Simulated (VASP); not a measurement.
These are PBE GGA, VASP's PBE PAW potentials (set 64) (plane waves; VASP) values and carry that method's errors.

VASP input:

File POSCAR:
```
ZnF2
1
    4.5272138830     0.0000000000     0.0000000000
    0.0000000000     4.5272138830     0.0000000000
    0.0000000000     0.0000000000     3.1006580247
Zn F
2 4
Direct
  0.0000000000   0.0000000000   0.0000000000
  0.5000000000   0.5000000000   0.5000000000
  0.3023901944   0.3023901944   0.0000000000
  0.8023901944   0.1976098056   0.5000000000
  0.1976098056   0.8023901944   0.5000000000
  0.6976098056   0.6976098056   0.0000000000
```

### INCAR
```
SIGMA = 0.05
LASPH = .TRUE.
EDIFF = 1E-6   ! SCF stop (eV)
NELM = 100   ! most electronic steps
EDIFFG = -0.02   ! ionic stop
IBRION = 2
LCHARG = .FALSE.
ISIF = 3   ! ions, shape and volume
GGA = PE   ! PBE
ENCUT = 620   ! plane-wave cut-off (eV)
PSTRESS = 200   ! kbar
ISMEAR = 0
SYSTEM = ZnF2
NSW = 40
LWAVE = .FALSE.
LMAXMIX = 4
PREC = Accurate
ALGO = Normal
LREAL = .FALSE.   ! projection in real space or not
```

KPOINTS:
```
Regular mesh
0
gamma
5 5 7
0 0 0
```

POTCAR, in this order: Zn F (PBE.64 set). Program: vasp_std.

Output

OSZICAR:
```
       N       E                     dE             d eps       ncg     rms          rms(c)
DAV:   1     0.658876977018E+03    0.65888E+03   -0.30711E+04  1512   0.267E+03
DAV:   2     0.479600909990E+02   -0.61092E+03   -0.58885E+03  1630   0.607E+02
DAV:   3    -0.236670436208E+02   -0.71627E+02   -0.71194E+02  1712   0.211E+02
DAV:   4    -0.253181351223E+02   -0.16511E+01   -0.16491E+01  1740   0.343E+01
DAV:   5    -0.253325137361E+02   -0.14379E-01   -0.14377E-01  1726   0.316E+00    0.174E+01
DAV:   6    -0.226076831983E+02    0.27248E+01   -0.80564E+00  2444   0.442E+01    0.109E+01
DAV:   7    -0.227118196594E+02   -0.10414E+00   -0.20651E+00  1530   0.107E+01    0.624E+00
DAV:   8    -0.227294439682E+02   -0.17624E-01   -0.52372E-01  2317   0.169E+01    0.151E+00
DAV:   9    -0.226886941109E+02    0.40750E-01   -0.13374E-01  2477   0.120E+01    0.302E-01
DAV:  10    -0.226912608612E+02   -0.25668E-02   -0.51707E-02  2302   0.354E+00    0.220E-01
DAV:  11    -0.226909301278E+02    0.33073E-03   -0.63260E-03  2279   0.154E+00    0.786E-02
DAV:  12    -0.226910836389E+02   -0.15351E-03   -0.15960E-03  1593   0.299E-01    0.482E-02
DAV:  13    -0.226910353470E+02    0.48292E-04   -0.15986E-04  1999   0.202E-01    0.715E-03
DAV:  14    -0.226910364880E+02   -0.11410E-05   -0.13814E-05  2065   0.951E-02    0.638E-03
DAV:  15    -0.226910362310E+02    0.25700E-06   -0.69880E-06  1643   0.698E-02
   1 F= -.14758075E+02 E0= -.14758075E+02  d E =-.147581E+02
```

OUTCAR:
```
------------------------ aborting loop because EDIFF is reached ----------------------------------------
  FORCE on cell =-STRESS in cart. coord.  units (eV):
  Direction    XX          YY          ZZ          XY          YZ          ZX
  --------------------------------------------------------------------------------------
  Total        7.9370144      7.9370144      7.9918669      0.0000000      0.0000000      0.0000000
  in kB      200.1021963    200.1021963    201.4850967      0.0000000      0.0000000      0.0000000
  external PRESSURE =       0.5631631 kB  Pullay stress =     200.0000000 kB
  volume of cell :       63.55
      direct lattice vectors                 reciprocal lattice vectors
     4.527213883  0.000000000  0.000000000     0.220886405  0.000000000  0.000000000
     0.000000000  4.527213883  0.000000000     0.000000000  0.220886405  0.000000000
     0.000000000  0.000000000  3.100658025     0.000000000  0.000000000  0.322512187
 POSITION                                       TOTAL-FORCE (eV/Angst)
 -----------------------------------------------------------------------------------
      0.00000      0.00000      0.00000        -0.000000      0.000000     -0.000000
      2.26361      2.26361      1.55033        -0.000000      0.000000     -0.000000
      1.36899      1.36899      0.00000         0.007784      0.007784     -0.000000
      3.63259      0.89462      1.55033         0.007784     -0.007784      0.000000
      0.89462      3.63259      1.55033        -0.007784      0.007784     -0.000000
      3.15823      3.15823      0.00000        -0.007784     -0.007784      0.000000
 -----------------------------------------------------------------------------------
    total drift:                                0.000000     -0.000000     -0.000000
  FREE ENERGIE OF THE ION-ELECTRON SYSTEM (eV)
  ---------------------------------------------------
  free  energy   TOTEN  =       -22.6910362310 eV

  energy  without entropy=      -22.6910362310  energy(sigma->0) =      -22.69103623
  enthalpy is  TOTEN    =       -14.7580754225 eV   P V=        7.9329608085

 reached required accuracy - stopping structural energy minimisation
```
(Selected blocks of OUTCAR.)

### OUTCAR
```
 val. band max:       -0.0519239656   @ k =   0.0000   0.0000   0.0000

 cond. band min:       3.5246763273   @ k =   0.0000   0.0000   0.0000


 Fermi energy:         0.2730913348

 k-point     1 :       0.0000    0.0000    0.0000
  band No.  band energies     occupation
      1     -22.8489      2.00000
      2     -21.8739      2.00000
      3     -21.8739      2.00000
      4     -21.8371      2.00000
      5      -7.2473      2.00000
      6      -6.1936      2.00000
      7      -5.3955      2.00000
      8      -5.2770      2.00000
      9      -5.2770      2.00000
     10      -4.1736      2.00000
     11      -4.1736      2.00000
     12      -4.1719      2.00000
     13      -3.3741      2.00000
     14      -3.2839      2.00000
     15      -3.2426      2.00000
     16      -3.2426      2.00000
     17      -3.1981      2.00000
     18      -2.7146      2.00000
     19      -2.6511      2.00000
     20      -2.1601      2.00000
     21      -2.1601      2.00000
     22      -1.9307      2.00000
     23      -1.8080      2.00000
     24      -0.6116      2.00000
     25      -0.6116      2.00000
     26      -0.0519      2.00000
     27       3.5247      0.00000
     28       9.4985      0.00000
     29       9.4985      0.00000
     30       9.7295      0.00000
     31      13.6225      0.00000

 k-point     2 :       0.2000    0.0000    0.0000
  band No.  band energies     occupation
      1     -22.7723      2.00000
      2     -22.0276      2.00000
      3     -21.8600      2.00000
      4     -21.7870      2.00000
      5      -7.0265      2.00000
      6      -6.1255      2.00000
      7      -5.2687      2.00000
      8      -5.2595      2.00000
      9      -5.2585      2.00000
     10      -4.5179      2.00000
     11      -4.4525      2.00000
     12      -4.1902      2.00000
     13      -3.4901      2.00000
     14      -3.4858      2.00000
     15      -3.1935      2.00000
     16      -3.0814      2.00000
     17      -3.0743      2.00000
...
```

The compound is ZnF2 in the rutile structure. It was relaxed first under an external pressure of 20 GPa.
